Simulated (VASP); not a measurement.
OSZICAR of a VASP run on YN (rock salt):

### OSZICAR
```
       N       E                     dE             d eps       ncg     rms          rms(c)
DAV:   1     0.566295994730E+02    0.56630E+02   -0.88163E+03  1344   0.134E+03
DAV:   2    -0.184713252131E+02   -0.75101E+02   -0.68764E+02  1752   0.259E+02
DAV:   3    -0.218290649556E+02   -0.33577E+01   -0.33324E+01  1776   0.482E+01
DAV:   4    -0.219248240921E+02   -0.95759E-01   -0.95671E-01  1668   0.786E+00
DAV:   5    -0.219286802119E+02   -0.38561E-02   -0.38558E-02  1804   0.114E+00    0.337E+01
DAV:   6    -0.188041412985E+02    0.31245E+01   -0.15659E+01  1588   0.290E+01    0.336E+01
DAV:   7    -0.186438454127E+02    0.16030E+00   -0.11843E+00  1676   0.832E+00    0.244E+01
DAV:   8    -0.186272901921E+02    0.16555E-01   -0.26537E-01  1632   0.478E+00    0.785E+00
DAV:   9    -0.186161963208E+02    0.11094E-01   -0.47868E-02  1708   0.176E+00    0.799E-01
DAV:  10    -0.186162397836E+02   -0.43463E-04   -0.68806E-04  1600   0.275E-01    0.650E-01
DAV:  11    -0.186163427774E+02   -0.10299E-03   -0.85577E-04  1564   0.318E-01    0.718E-02
DAV:  12    -0.186163444955E+02   -0.17181E-05   -0.65407E-05  1596   0.819E-02    0.125E-01
DAV:  13    -0.186163443030E+02    0.19254E-06   -0.44046E-06  1848   0.196E-02    0.337E-02
DAV:  14    -0.186163439217E+02    0.38125E-06   -0.90149E-07  1596   0.941E-03    0.142E-02
DAV:  15    -0.186163436043E+02    0.31742E-06   -0.40792E-07  1560   0.669E-03    0.575E-04
DAV:  16    -0.186163435508E+02    0.53474E-07   -0.83675E-09   748   0.104E-03
   1 F= -.18616344E+02 E0= -.18616344E+02  d E =0.000000E+00
```

**Question.** Which electronic solver shows in the log?

**Answer.** It is blocked Davidson (ALGO = Normal, or the opening steps of other solvers). The INCAR had ALGO = Normal.

**Question.** Can the final energy be trusted as converged?

**Answer.** The run converged. It stopped with EDIFF = 1E-7, NELM = 100 (AM05 GGA, plane waves, VASP's PBE PAW potentials (set 64)).

The compound is YN in the rock salt structure. It was relaxed first.
